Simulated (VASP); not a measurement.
Method: PBEsol GGA, VASP's PBE PAW potentials (set 64) (plane waves; VASP).

VASP input:

INCAR:
```
SYSTEM  =  SbPt
PREC  =  Accurate; ENCUT  =  300; LREAL  =  .False.
LASPH  =  .True.
EDIFF  =  1E-6; NELM  =  100; ALGO  =  Normal
LMAXMIX  =  6
ISMEAR  =  0; SIGMA  =  0.272
GGA  =  PS
ISIF  =  2
LWAVE  =  .False.; LCHARG  =  .False.
```

File KPOINTS:
```
Automatic
0
G
 5 5 3
0 0 0
```

### POSCAR
```
SbPt
1
    4.1887150000     0.0000000000     0.0000000000
   -2.0943580000     3.6275340000     0.0000000000
    0.0000000000     0.0000000000     5.5643110000
Pt Sb
2 2
Direct
 -0.0125740000  -0.0002770000   0.0006740000
  0.0151310000  -0.0021980000   0.4946400000
  0.3279610000   0.6608230000   0.2580330000
  0.6694830000   0.3416510000   0.7466530000
```

POTCAR, in this order: Pt Sb (PBE.64 set). Program: vasp_std.

The resulting files:

OSZICAR:
```
       N       E                     dE             d eps       ncg     rms          rms(c)
DAV:   1     0.120559303172E+03    0.12056E+03   -0.91473E+03  1484   0.864E+02
DAV:   2    -0.192631044001E+02   -0.13982E+03   -0.13384E+03  1827   0.205E+02
DAV:   3    -0.252912312009E+02   -0.60281E+01   -0.58582E+01  1733   0.451E+01
DAV:   4    -0.253941059133E+02   -0.10287E+00   -0.10245E+00  1726   0.599E+00
DAV:   5    -0.253959181403E+02   -0.18122E-02   -0.18117E-02  1705   0.789E-01    0.126E+01
DAV:   6    -0.248802952930E+02    0.51562E+00   -0.24855E+00  1582   0.128E+01    0.617E+00
DAV:   7    -0.247773366967E+02    0.10296E+00   -0.29399E-01  1570   0.429E+00    0.344E+00
DAV:   8    -0.247472208000E+02    0.30116E-01   -0.87352E-02  1582   0.226E+00    0.337E-01
DAV:   9    -0.247467507965E+02    0.47000E-03   -0.34059E-03  1736   0.396E-01    0.214E-01
DAV:  10    -0.247466415806E+02    0.10922E-03   -0.86202E-04  1591   0.226E-01    0.397E-02
DAV:  11    -0.247466279107E+02    0.13670E-04   -0.10149E-04  1632   0.121E-01    0.222E-02
DAV:  12    -0.247466299463E+02   -0.20356E-05   -0.13648E-05  1620   0.273E-02    0.138E-02
DAV:  13    -0.247466297382E+02    0.20807E-06   -0.20642E-06  1005   0.123E-02
   1 F= -.24746630E+02 E0= -.24717425E+02  d E =-.584094E-01
```

OUTCAR:
```
------------------------ aborting loop because EDIFF is reached ----------------------------------------
  FORCE on cell =-STRESS in cart. coord.  units (eV):
  Direction    XX          YY          ZZ          XY          YZ          ZX
  --------------------------------------------------------------------------------------
  Total       -1.6660294     -1.2681507     -3.0409592     -0.1223275      0.0076356     -0.0462052
  in kB      -31.5710880    -24.0313274    -57.6258681     -2.3180928      0.1446932     -0.8755848
  external PRESSURE =     -37.7427611 kB  Pullay stress =       0.0000000 kB
  volume of cell :       84.55
      direct lattice vectors                 reciprocal lattice vectors
     4.188715000  0.000000000  0.000000000     0.238736701  0.137834716  0.000000000
    -2.094358000  3.627534000  0.000000000     0.000000000  0.275669367  0.000000000
     0.000000000  0.000000000  5.564311000     0.000000000  0.000000000  0.179716770
 POSITION                                       TOTAL-FORCE (eV/Angst)
 -----------------------------------------------------------------------------------
      2.04227      3.62653      0.00375         0.050438      0.037501     -0.263636
     -2.02638      3.61956      2.75233        -0.281269      0.053872      0.411289
     -0.01026      2.39716      1.43578         0.169307      0.112669     -0.351657
      2.08873      1.23935      4.15461         0.061524     -0.204042      0.204005
 -----------------------------------------------------------------------------------
    total drift:                               -0.000066     -0.000045      0.000094
  FREE ENERGIE OF THE ION-ELECTRON SYSTEM (eV)
  ---------------------------------------------------
  free  energy   TOTEN  =       -24.7466297382 eV

  energy  without entropy=      -24.6882203165  energy(sigma->0) =      -24.71742503
```
(Selected blocks of OUTCAR.)

**OUTCAR**
```
 val. band max:        9.2434458319   @ k =   0.0000   0.0000   0.0000

 cond. band min:       9.2551557683   @ k =   0.4000  -0.2000   0.3333


 Fermi energy:         9.2514156959

 k-point     1 :       0.0000    0.0000    0.0000
  band No.  band energies     occupation
      1      -3.2401      2.00000
      2       0.4293      2.00000
      3       2.6094      2.00000
      4       3.5971      2.00000
      5       3.6747      2.00000
      6       3.7710      2.00000
      7       5.1241      2.00000
      8       5.1418      2.00000
      9       5.9270      2.00000
     10       5.9315      2.00000
     11       7.2178      2.00000
     12       7.2362      2.00000
     13       9.2434      1.03305
     14       9.3499      0.60858
     15      10.0374      0.00004
     16      11.4738      0.00000
     17      11.8722      0.00000
     18      12.6629      0.00000
     19      12.7605      0.00000

 k-point     2 :       0.2000    0.0000    0.0000
  band No.  band energies     occupation
      1      -2.7819      2.00000
      2       0.0746      2.00000
      3       3.1417      2.00000
      4       3.6111      2.00000
      5       3.6997      2.00000
      6       4.2911      2.00000
      7       4.7420      2.00000
      8       5.1307      2.00000
      9       5.5857      2.00000
     10       6.0824      2.00000
     11       7.1119      2.00000
     12       7.2151      2.00000
     13       7.3978      2.00000
     14       8.5535      1.99972
     15       9.6282      0.05012
     16      10.5391      0.00000
     17      11.8070      0.00000
     18      12.7693      0.00000
     19      13.2256      0.00000

 k-point     3 :       0.0000    0.2000    0.0000
  band No.  band energies     occupation
      1      -2.7745      2.00000
      2       0.0606      2.00000
      3       3.1604      2.00000
      4       3.5897      2.00000
      5       3.7814      2.00000
      6       4.2887      2.00000
      7       4.7382      2.00000
...
```

At this cut-off the stress carries a Pulay error, which pulls relaxed volumes low. Unless said otherwise, spin-orbit coupling is left out, though it shifts the bands of the heavy elements here.

The structure comes from a measured SbPt entry of the Crystallography Open Database, whose conditions weren't checked. The cell was scaled away from the measured one and not relaxed at this level, and atoms are displaced from their ideal sites, so the stress and forces are not those of the equilibrium crystal. The k-mesh is coarse (spacing up to 0.38 per Å, 2π included), so the numbers may not be converged in it.
